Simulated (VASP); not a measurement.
# GaBPN (an interface model) in VASP: notebook, part 2 of 2

VASP 6.6.1. The steps go on from the part before.

## 3. Electrostatic potential, LDA

This run uses another cell than the first one, of 11.38 Å³/atom, 0.986 times its volume.

File INCAR:

```
SYSTEM = GaBPN
PREC = Accurate
ENCUT = 520
EDIFF = 1E-6
ISMEAR = 0
SIGMA = 0.05
LREAL = .FALSE.
LASPH = .TRUE.
NELM = 60
ALGO = Fast
ISIF = 2
LWAVE = .FALSE.
LCHARG = .TRUE.
GGA = CA
LVHAR = .TRUE.
KPAR = 8
```

File KPOINTS:

```
regular mesh
0
G
  7 5 1
  0 0 0
```

File POSCAR:

```
GaBPN                                   
1.0
    3.1958207093      0.0000000000      0.0000000000
    0.0000000000      4.5195729900      0.0000000000
    0.0000000000      0.0000000000     25.2181344040
  B               P               Ga              N             
     8     8     8     8
Direct
     0.0000000000000000    0.0461584927488534    0.9953793837610272
     0.5000000000000000    0.5430097287910085    0.0651632992839972
     0.0000000000000000    0.0419730964346501    0.1251191367303350
     0.5000000000000000    0.5427205338863774    0.1896788705856445
     0.0000000000000000    0.0427303868210457    0.2510151091917692
     0.5000000000000000    0.5419646568486233    0.3155554774143180
     0.0000000000000000    0.0430094294850337    0.3754764984318543
     0.5000000000000000    0.5461990630670494    0.4451963966779156
     0.0000000000000000    0.2944912966737644    0.0616867639191624
     0.5000000000000000    0.7964902473401200    0.0037128481350090
     0.0000000000000000    0.2935049732293786    0.1882436002379196
     0.5000000000000000    0.7933196200024408    0.1271574004687908
     0.0000000000000000    0.2933552505812899    0.3135157827260509
     0.5000000000000000    0.7935307341822482    0.2524485267663540
     0.0000000000000000    0.2965880000749849    0.4368800908272943
     0.5000000000000000    0.7945821554399005    0.3789508731339160
     0.0000000000000000    0.9579560036049303    0.5039777065165878
     0.5000000000000000    0.4530961654119255    0.5635817569670174
     0.0000000000000000    0.9541342326582881    0.6277725668306968
     0.5000000000000000    0.4549787723168887    0.6885607514880612
     0.0000000000000000    0.9550058651646682    0.7518658107842233
     0.5000000000000000    0.4542201035769221    0.8126752161503397
     0.0000000000000000    0.9532272274414768    0.8769017397758097
     0.5000000000000000    0.4580127531631850    0.9365492792719265
     0.0000000000000000    0.2069859530370448    0.5662884011254762
     0.5000000000000000    0.7063195003015145    0.5000437855014263
     0.0000000000000000    0.2077564808099046    0.6897070249010586
     0.5000000000000000    0.7068452721854495    0.6259962009301410
     0.0000000000000000    0.2068553101020212    0.8144472406300456
     0.5000000000000000    0.7077583639248850    0.7507105553503756
     0.0000000000000000    0.2062534348955467    0.9405025844317472
     0.5000000000000000    0.7069668957985804    0.8741954860537153
```

Potentials or basis: VASP PAW LDA potentials, release 64 (B, P, Ga_d, N).

Run with:

```bash
> cat potpaw_LDA.64/B/POTCAR potpaw_LDA.64/P/POTCAR potpaw_LDA.64/Ga_d/POTCAR potpaw_LDA.64/N/POTCAR > POTCAR
> mpirun -np 8 vasp_std > vasp.out
```

OUTCAR:

```text
SYSTEM = GaBPN
   PREC = Accurate
   ENCUT = 520
   EDIFF = 1E-6
   ISMEAR = 0
   LREAL = .FALSE.
   LASPH = .TRUE.
   NELM = 60
   ISIF = 2
   GGA = CA

 ion  position               nearest neighbor table
   1  0.000  0.046  0.995-  31 1.56  10 1.97  10 1.97   9 2.01
   2  0.500  0.543  0.065-  10 1.93  12 1.93   9 1.96   9 1.96
   3  0.000  0.042  0.125-  12 1.95  12 1.95  11 1.96   9 1.97
   4  0.500  0.543  0.190-  12 1.94  14 1.95  11 1.96  11 1.96
   5  0.000  0.043  0.251-  13 1.94  11 1.95  14 1.96  14 1.96
   6  0.500  0.542  0.316-  13 1.95  13 1.95  14 1.96  16 1.96
[... 1704 lines left out ...]
  Total       -9.0104024     -5.2534374      0.2803708      0.0000000      0.0084931      0.0000000
  in kB      -39.6334613    -23.1079477      1.2332484      0.0000000      0.0373580      0.0000000
  external PRESSURE =     -20.5027202 kB  Pullay stress =       0.0000000 kB

 VOLUME and BASIS-vectors are now :
 -----------------------------------------------------------------------------
  energy-cutoff  :      520.00
  volume of cell :      364.24
      direct lattice vectors                 reciprocal lattice vectors
     3.195820709  0.000000000  0.000000000     0.312908668  0.000000000  0.000000000
     0.000000000  4.519572990  0.000000000     0.000000000  0.221259841  0.000000000
     0.000000000  0.000000000 25.218134404     0.000000000  0.000000000  0.039654004

 POSITION                                       TOTAL-FORCE (eV/Angst)
 -----------------------------------------------------------------------------------
      0.00000      0.20862     25.10161         0.000000      0.001576      0.001489
      1.59791      2.45417      1.64330         0.000000      0.005477     -0.012512
      0.00000      0.18970      3.15527         0.000000      0.004900     -0.000820
      1.59791      2.45287      4.78335         0.000000     -0.008840     -0.000239
      0.00000      0.19312      6.33013         0.000000     -0.009891     -0.004746
      1.59791      2.44945      7.95772         0.000000      0.006005     -0.002140
[... 24 lines left out ...]
      0.00000      0.93218     23.71772         0.000000      0.008995     -0.010695
      1.59791      3.19519     22.04558         0.000000     -0.004170     -0.001667
 -----------------------------------------------------------------------------------
    total drift:                                0.000000      0.002427     -0.000995

  FREE ENERGIE OF THE ION-ELECTRON SYSTEM (eV)
  ---------------------------------------------------
  free  energy   TOTEN  =      -226.0534336809 eV

  energy  without entropy=     -226.0534336809  energy(sigma->0) =     -226.05343368
```

OSZICAR:

```text
N       E                     dE             d eps       ncg     rms          rms(c)
DAV:   1     0.289712714503E+04    0.28971E+04   -0.82144E+04  3340   0.250E+03
DAV:   2     0.585212220826E+03   -0.23119E+04   -0.21756E+04  2984   0.784E+02
DAV:   3    -0.159939324957E+03   -0.74515E+03   -0.69538E+03  3904   0.272E+02
[... 15 lines left out ...]
RMM:  19    -0.226053423999E+03   -0.88206E-05   -0.91803E-05  3603   0.119E-02    0.171E-03
RMM:  20    -0.226053429218E+03   -0.52189E-05   -0.53379E-05  3309   0.746E-03    0.195E-03
RMM:  21    -0.226053431461E+03   -0.22427E-05   -0.25085E-05  3102   0.596E-03    0.681E-04
RMM:  22    -0.226053432960E+03   -0.14991E-05   -0.15175E-05  2718   0.399E-03    0.442E-04
RMM:  23    -0.226053433681E+03   -0.72081E-06   -0.74851E-06  2523   0.308E-03
   1 F= -.22605343E+03 E0= -.22605343E+03  d E =-.478215E-14
```

Wall time 4.1 min (8 MPI ranks of Intel Xeon Platinum 8488C (Sapphire Rapids), shared host); peak memory 0.59 GiB.

Results:

```
Free energy            : -226.0534 eV
Pressure               : -2.1 GPa
Largest force          : 0.017 eV/Å
Band gap on the k mesh : 0.83 eV, direct
```

Forces on the atoms (eV/Å):
```
B    0.000  0.002  0.001
B    0.000  0.005 -0.013
B    0.000  0.005 -0.001
B    0.000 -0.009  0.000
B    0.000 -0.010 -0.005
B    0.000  0.006 -0.002
B    0.000  0.005  0.010
B    0.000  0.001 -0.002
P    0.000  0.012 -0.004
P    0.000  0.014 -0.001
P    0.000  0.007  0.002
P    0.000  0.012 -0.004
P    0.000  0.013 -0.001
P    0.000  0.005 -0.007
P    0.000  0.014 -0.001
P    0.000  0.009  0.000
Ga   0.000 -0.003  0.004
Ga   0.000 -0.007 -0.006
Ga   0.000 -0.016 -0.001
Ga   0.000 -0.011  0.007
Ga   0.000 -0.010 -0.004
Ga   0.000 -0.015  0.005
Ga   0.000 -0.011  0.009
Ga   0.000 -0.003 -0.003
N    0.000 -0.004  0.005
N    0.000  0.009  0.012
N    0.000 -0.008  0.010
N    0.000 -0.005  0.017
N    0.000 -0.005 -0.013
N    0.000 -0.008 -0.002
N    0.000  0.009 -0.011
N    0.000 -0.004 -0.002
```

Expect the measured gap to be larger: semilocal functionals such as LDA lack the derivative discontinuity.
